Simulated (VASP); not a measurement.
PrC: single point with PBE

Crystal: PrC.

```
CELL_PARAMETERS angstrom
3.47724 -0.00106 0.01821
-1.73954 2.99899 -0.01722
0.01777 -0.00915 3.39277
ATOMIC_POSITIONS crystal
Pr 0.99711 0.01220 0.98072
C 0.62931 0.33625 0.48923
```

The cell was built by a generator and needn't be a form met in nature.

* Program: VASP 6.6.1
* Task: single point
* Functional: PBE
* Potentials or basis: VASP PAW PBE potentials, release 64 (Pr, C)
* Cutoff: 520 eV
* k mesh: 6 × 6 × 5, shifted
* Occupations: fermi-dirac, width 0.1 eV
* Spin: no spin polarisation
* Dipole correction: no
* Further INCAR settings: ALGO = Normal; EDIFF = 1e-06; NBANDS = 16

| Property | Result |
| --- | --- |
| Pressure | -9.0 GPa |
| Largest force | 0.066 eV/Å |
| Band gap on the k mesh | none (metal or under the smearing width) |

Forces on the atoms (eV/Å):
```
Pr  -0.062 -0.020  0.009
C    0.062  0.020 -0.009
```

Stress tensor (GPa, compression positive):
```
 -3.97  -0.88   0.21
 -0.88  -3.09  -0.24
  0.21  -0.24 -20.00
```

Levels at points of the mesh, in eV from the Fermi level:
```csv
k point,band 4,band 5,band 6,band 7,band 8,band 9,band 10,band 11,band 12,band 13
"(0.08, 0.00, 0.10)",-16.78,-9.24,-1.15,-0.79,-0.62,-0.17,-0.03,0.29,0.30,0.42
```

It took 78 s on 1 thread of AMD EPYC 7R13 Processor (Zen 3), on a shared host, peak memory 0.18 GiB.

Caveat: the k mesh is coarse (spacing up to 0.37 Å⁻¹), so the values aren't converged; without U or exact exchange the f levels are misplaced, which can close gaps and shift moments and volumes. Spin polarisation is off, so any magnetic state and its effect on volume and gap are missing.
